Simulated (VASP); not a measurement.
# Li (Im-3m) in VASP: notebook, part 2 of 2

VASP 6.6.1. Earlier steps stand in the parts before.

### 3 Single point, LDA

INCAR reads:

```
SYSTEM = Li
  PREC = Accurate
  ENCUT = 520
  EDIFF = 1E-6
  ISMEAR = 0
  SIGMA = 0.1
  LREAL = .False.
  LASPH = .True.
  NELM = 80
  ALGO = Normal
  ISIF = 2
  LWAVE = .False.
  LCHARG = .False.
  GGA = CA
  NBANDS = 8
```

KPOINTS reads:

```
Automatic mesh
0
Gamma
  13 13 13
  0 0 0
```

POSCAR reads:

```
Li
1.0
   -1.6816320888      1.6816320888      1.6816320888
    1.6816320888     -1.6816320888      1.6816320888
    1.6816320888      1.6816320888     -1.6816320888
Li
1
Direct
    0.0000000000      0.0000000000      0.0000000000
```

Potentials or basis: VASP PAW LDA potentials, release 64 (Li_sv).

Launch:

```sh
$ cat potpaw_LDA.64/Li_sv/POTCAR > POTCAR
$ mpirun -np 1 vasp_std > vasp.out
```

OUTCAR:

```text
SYSTEM = Li
   PREC = Accurate
   ENCUT = 520
   EDIFF = 1E-6
   ISMEAR = 0
   LREAL = .False.
   LASPH = .True.
   NELM = 80
   ISIF = 2
   GGA = CA

 ion  position               nearest neighbor table
   1  0.000  0.000  0.000-

  LATTYP: Found a body centered cubic cell.
 ALAT       =     3.3632641776

  Lattice vectors:

 A1 = (  -1.6816320888,   1.6816320888,   1.6816320888)
 A2 = (   1.6816320888,  -1.6816320888,   1.6816320888)
 A3 = (   1.6816320888,   1.6816320888,  -1.6816320888)

Analysis of symmetry for initial positions (statically):
=====================================================================
 Subroutine PRICEL returns:
 Original cell was already a primitive cell.

 Routine SETGRP: Setting up the symmetry group for a
 body centered cubic supercell.

 Subroutine GETGRP returns: Found 48 space group operations
 (whereof 48 operations were pure point group operations)
 out of a pool of 48 trial point group operations.

The static configuration has the point symmetry O_h .

Analysis of symmetry for dynamics (positions and initial velocities):
=====================================================================
 Subroutine PRICEL returns:
 Original cell was already a primitive cell.

 Routine SETGRP: Setting up the symmetry group for a
 body centered cubic supercell.

 Subroutine GETGRP returns: Found 48 space group operations
 (whereof 48 operations were pure point group operations)
 out of a pool of 48 trial point group operations.

The dynamic configuration has the point symmetry O_h .

 Subroutine INISYM returns: Found 48 space group operations
 (whereof 48 operations are pure point group operations),
 and found     1 'primitive' translations

----------------------------------------------------------------------------------------

                                     Primitive cell

  volume of cell :      19.0219

  direct lattice vectors                    reciprocal lattice vectors
    -1.681632089  1.681632089  1.681632089     0.000000000  0.297330197  0.297330197
     1.681632089 -1.681632089  1.681632089     0.297330197  0.000000000  0.297330197
     1.681632089  1.681632089 -1.681632089     0.297330197  0.297330197  0.000000000

  length of vectors
     2.912672217  2.912672217  2.912672217     0.420488397  0.420488397  0.420488397

  position of ions in fractional coordinates (direct lattice)
     0.000000000  0.000000000  0.000000000

  ion indices of the primitive-cell ions
   primitive index   ion index
                 1           1

----------------------------------------------------------------------------------------

 KPOINTS: Automatic mesh

Automatic generation of k-mesh.
 Grid dimensions read from file:
 generate k-points for:   13   13   13

 Generating k-lattice:

  Cartesian coordinates                     Fractional coordinates (reciprocal lattice)
     0.000000000  0.022871554  0.022871554     0.076923077  0.000000000  0.000000000
     0.022871554  0.000000000  0.022871554     0.000000000  0.076923077  0.000000000
     0.022871554  0.022871554  0.000000000     0.000000000  0.000000000  0.076923077

  Length of vectors
     0.032345261  0.032345261  0.032345261

  Shift w.r.t. Gamma in fractional coordinates (k-lattice)
     0.000000000  0.000000000  0.000000000

 Subroutine IBZKPT returns following result:
 ===========================================

 Found     84 irreducible k-points:

 Following reciprocal coordinates:
            Coordinates               Weight
  0.000000  0.000000  0.000000      1.000000
  0.076923  0.000000  0.000000     12.000000
  0.153846  0.000000  0.000000     12.000000
  0.230769  0.000000  0.000000     12.000000
  0.307692  0.000000  0.000000     12.000000
  0.384615  0.000000  0.000000     12.000000
[... 16 lines left out ...]
  0.153846  0.076923  0.076923     24.000000
  0.230769  0.076923  0.076923     24.000000
 [... further k-points ...]
   k-points           NKPTS =     84   k-points in BZ     NKDIM =     84   number of bands    NBANDS=      8
   number of dos      NEDOS =    301   number of ions     NIONS =      1
   total plane-waves  NPLWV =  13824
   dimension x,y,z NGX =    24 NGY =   24 NGZ =   24
   dimension x,y,z NGXF=    48 NGYF=   48 NGZF=   48
   ions per type =               1
   NGX,Y,Z   is equivalent  to a cutoff of  13.70, 13.70, 13.70 a.u.
   NGXF,Y,Z  is equivalent  to a cutoff of  27.40, 27.40, 27.40 a.u.
 SYSTEM =  Li
   PREC   = accura    normal or accurate (medium, high low for compatibility)
   ISTART =      0    job   : 0-new  1-cont  2-samecut
   ICHARG =      2    charge: 1-file 2-atom 10-const
   ISPIN  =      1    spin polarized calculation?
   LNONCOLLINEAR =      F non collinear calculations
   LSORBIT =      F    spin-orbit coupling
   LASPH  =      T    aspherical Exc in radial PAW
   ENCUT  =  520.0 eV  38.22 Ry    6.18 a.u.   5.42  5.42  5.42*2*pi/ulx,y,z
   NELM   =     80;   NELMIN=  2; NELMDL= -5     # of ELM steps
   EDIFF  = 0.1E-05   stopping-criterion for ELM
   LREAL  =      F    real-space projection
   EDIFFG = 0.1E-04   stopping-criterion for IOM
   NSW    =      0    number of steps for IOM
   IBRION =     -1    ionic relax: 0-MD 1-quasi-New 2-CG
   NFREE  =      0    steps in history (QN), initial steepest desc. (CG)
   ISIF   =      2    stress and relaxation
   ISYM   =      2    0-nonsym 1-usesym 2-fastsym
   POTIM  = 0.5000    time-step for ionic-motion
   TEBEG  =    0.0;   TEEND  =   0.0 temperature during run
   PSTRESS=    0.0 pullay stress
   NELECT =       3.0000    total number of electrons
   NUPDOWN=      -1.0000    fix difference up-down
   EMIN   =  10.00;   EMAX   =-10.00  energy-range for DOS
   EFERMI =   0.00;   METHOD = LEGACY
   ISMEAR =     0;   SIGMA  =   0.10  broadening in eV -4-tet -1-fermi 0-gaus
   EFERMI_NEDOS =   21; number of points for ismear=-14 and -15
   IALGO  =     38    algorithm
   IMIX   =      4    mixing-type and parameters
     AMIX     =   0.40;   BMIX     =  1.00
     AMIX_MAG =   1.60;   BMIX_MAG =  1.00
  volume/ion in A,a.u.               =      19.02       128.37
  Fermi-wavevector in a.u.,A,eV,Ry     =   0.884500  1.671462 10.644374  0.782339
  Thomas-Fermi vector in A             =   2.005408
   LORBIT       =      0    0 simple, 1 ext, 2 COOP (PROOUT), +10 PAW based schemes
   GGA     = CA    functional components
   LHFCALC =     F    Hartree Fock is set to
   AEXX    =    0.0000 exact exchange contribution
   IVDW    =     0    specifies the selected vdW correction
   LEPSILON=     F    determine dielectric tensor
   LRPA    =     F    only Hartree local field effects (RPA)
 non-spin polarized calculation
 Gauss-broadening in eV      SIGMA  =   0.10
  energy-cutoff  :      520.00
  volume of cell :       19.02
 maximum number of plane-waves:       533
 NGX is ok and might be reduce to    24
   NGX = 11   NGY = 11   NGZ = 11

 number of electron       3.0000006 magnetization

 Free energy of the ion-electron system (eV)
  ---------------------------------------------------
  ext. energy  EPLUGINS =         0.00000000
  ---------------------------------------------------
  free energy    TOTEN  =        -2.04693101 eV

  energy without entropy =       -2.04486286  energy(sigma->0) =       -2.04589693

 E-fermi :   0.8449     XC(G=0):  -7.3063

 val. band max:        0.8319110204   @ k =   0.4615   0.0000   0.0000
 cond. band min:       0.9267662299   @ k =   0.2308   0.1538   0.1538
 fundamental gap:      0.0948552095
 Fermi energy:         0.8448936934

 k-point     1 :       0.0000    0.0000    0.0000
  band No.  band energies     occupation
      1     -44.7422      2.00000
      2      -2.7877      2.00000
      3      15.7935      0.00000
      4      15.7935      0.00000
      5      15.7935      0.00000
      6      20.9538      0.00000
      7      20.9538      0.00000
      8      20.9538      0.00000
[... 243 lines left out ...]
 k-point    24 :       0.2308    0.0769    0.0769
  band No.  band energies     occupation
      1     -44.7219      2.00000
      2      -0.7659      2.00000
      3       8.1188      0.00000
      4      11.1446      0.00000
      5      11.6706      0.00000
      6      18.7349      0.00000
      7      19.4208      0.00000
      8      22.6142      0.00000

 [... further k-points ...]

------------------------ aborting loop because EDIFF is reached ----------------------------------------

  FORCE on cell =-STRESS in cart. coord.  units (eV):
  Direction    XX          YY          ZZ          XY          YZ          ZX
  --------------------------------------------------------------------------------------
  -------------------------------------------------------------------------------------
  Total       -0.0178418     -0.0178418     -0.0178418      0.0000000      0.0000000     -0.0000000
  in kB       -1.5027838     -1.5027838     -1.5027838      0.0000000      0.0000000     -0.0000000
  external PRESSURE =      -1.5027838 kB  Pullay stress =       0.0000000 kB

 VOLUME and BASIS-vectors are now :
 -----------------------------------------------------------------------------
  energy-cutoff  :      520.00
  volume of cell :       19.02
      direct lattice vectors                 reciprocal lattice vectors
    -1.681632089  1.681632089  1.681632089     0.000000000  0.297330197  0.297330197
     1.681632089 -1.681632089  1.681632089     0.297330197  0.000000000  0.297330197
     1.681632089  1.681632089 -1.681632089     0.297330197  0.297330197  0.000000000

 POSITION                                       TOTAL-FORCE (eV/Angst)
 -----------------------------------------------------------------------------------
      0.00000      0.00000      0.00000         0.000000      0.000000      0.000000
 -----------------------------------------------------------------------------------
    total drift:                               -0.000000      0.000000     -0.000000

  FREE ENERGIE OF THE ION-ELECTRON SYSTEM (eV)
  ---------------------------------------------------
  free  energy   TOTEN  =        -2.0469310066 eV

  energy  without entropy=       -2.0448628609  energy(sigma->0) =       -2.04589693
```

stdout:

```text
POSCAR found type information on POSCAR Li
 POSCAR found :  1 types and       1 ions
 scaLAPACK will be used
 LDA part: xc-table for (Slater(with rela. corr.)+CA(PZ))
 , standard interpolation
 POSCAR, INCAR and KPOINTS ok, starting setup
 FFT: planning ... GRIDC
 FFT: planning ... GRID_SOFT
 FFT: planning ... GRID
 WAVECAR not read
 entering main loop
```

Run time: 6 s. Hardware: 1 thread of Intel Xeon Platinum 8259CL at 2.50GHz (Skylake/Cascade Lake), shared host; peak memory 0.12 GiB.

Results:

| Item | Value |
| --- | --- |
| Free energy | -2.0469 eV |
| Band gap on the k mesh | none (metal or under the smearing width) |

Caveat: the cutoff is under 1.25 times the usual one of these potentials, so pressure, stress and relaxed cells hold a basis-set (Pulay) error.

### 4 Single point, LDA

INCAR reads:

```
SYSTEM = Li
  PREC = Accurate
  ENCUT = 520
  EDIFF = 1E-6
  ISMEAR = 0
  SIGMA = 0.2
  LREAL = .False.
  LASPH = .True.
  NELM = 100
  ALGO = Normal
  ISIF = 2
  LWAVE = .False.
  LCHARG = .True.
  LELF = .True.
  LVHAR = .True.
  NBANDS = 8
```

KPOINTS is that of step 3.

POSCAR is that of step 3.

Launch:

```sh
$ cat potpaw_LDA.64/Li_sv/POTCAR > POTCAR
$ mpirun -np 1 vasp_std > vasp.out
```

It took 5.8 s on 1 thread of Intel Xeon Platinum 8259CL at 2.50GHz (Skylake/Cascade Lake), shared host; peak memory 0.12 GiB.

The run converged. Its results:

```
Free energy            : -2.0502 eV
Band gap on the k mesh : none (metal or under the smearing width)
```

Levels at points of the mesh, in eV from the Fermi level:
```csv
k point,band 1,band 2,band 3,band 4
"(0.00, 0.00, 0.00)",-45.58,-3.62,14.96,14.96
```

Caveat: the cutoff is under 1.25 times the usual one of these potentials, so pressure, stress and relaxed cells hold a basis-set (Pulay) error.

### 5 Single point, LDA

INCAR reads:

```
  PREC = Accurate
  ENCUT = 520
  EDIFF = 1E-6
  ISMEAR = 0
  SIGMA = 0.6
  LREAL = F
  LASPH = T
  NELM = 60
  ALGO = Normal
  ISIF = 2
  LWAVE = F
  LCHARG = F
  GGA = CA
  NBANDS = 8
```

KPOINTS reads:

```
regular mesh
0
Gamma
  13 13 13
```

POSCAR is that of step 4.

Launch:

```sh
$ cat potpaw_LDA.64/Li_sv/POTCAR > POTCAR
$ mpirun -np 1 vasp_std > vasp.out
```

It took 5.8 s on 1 thread of Intel Xeon Platinum 8259CL at 2.50GHz (Skylake/Cascade Lake), shared host; peak memory 0.12 GiB.

It converged, with:

| Property | Result |
| --- | --- |
| Free energy | -2.0878 eV |
| Band gap on the k mesh | none (metal or under the smearing width) |

Levels at points of the mesh, in eV from the Fermi level:
```tsv
k point	band 1	band 2	band 3	band 4	band 5
(0.00, 0.00, 0.00)	-45.52	-3.56	15.02	15.02	15.02
```

Caveat: the cutoff is under 1.25 times the usual one of these potentials, so pressure, stress and relaxed cells hold a basis-set (Pulay) error.

### 6 Single point, LDA

INCAR reads:

```
SYSTEM = Li
ALGO = Normal ; EDIFF = 1E-6
ENCUT = 520 ; ISIF = 2
ISMEAR = 0 ; LASPH = .True.
LCHARG = .False. ; LREAL = .False.
LWAVE = .False. ; NBANDS = 8
NELM = 80 ; PREC = Accurate
SIGMA = 1.0
```

KPOINTS reads:

```
k-points
0
Gamma
  13 13 13
  0 0 0
```

POSCAR is that of step 5.

Potentials or basis: VASP PAW LDA potentials, release 64 (Li_sv).

Launch:

```sh
$ cat potpaw_LDA.64/Li_sv/POTCAR > POTCAR
$ mpirun -np 1 vasp_std > vasp.out
```

Wall time 5.6 s (1 thread of Intel Xeon Platinum 8259CL at 2.50GHz (Skylake/Cascade Lake), shared host); peak memory 0.12 GiB.

Results (log left out):

| Property | Result |
| --- | --- |
| Free energy | -2.1609 eV |
| Band gap on the k mesh | none (metal or under the smearing width) |

Levels at points of the mesh, in eV from the Fermi level:
```csv
k point,band 1,band 2,band 3,band 4,band 5,band 6
"(0.00, 0.00, 0.00)",-45.49,-3.53,15.05,15.05,15.05,20.21
```

Caveat: the cutoff is under 1.25 times the usual one of these potentials, so pressure, stress and relaxed cells hold a basis-set (Pulay) error.

### 7 The runs side by side

| smearing | gap on the mesh (eV) |
| --- | --- |
| gaussian 0.03 eV | none |
| gaussian 0.1 eV | none |
| gaussian 0.2 eV | none |
| gaussian 0.6 eV | none |
| gaussian 1 eV | none |

Alike in all rows: task single point; level LDA; potentials or basis VASP PAW LDA potentials, release 64 (Li_sv); no spin polarisation; cell as given; k mesh 13 × 13 × 13; cutoff (eV) 520.

Every run on the cell as given and a fine mesh finds a metal.

Caveats: the cutoff is under 1.25 times the usual one of these potentials, so pressure, stress and relaxed cells hold a basis-set (Pulay) error.

Total energies depend on the potentials used, so only differences within one code and one set of settings carry meaning.
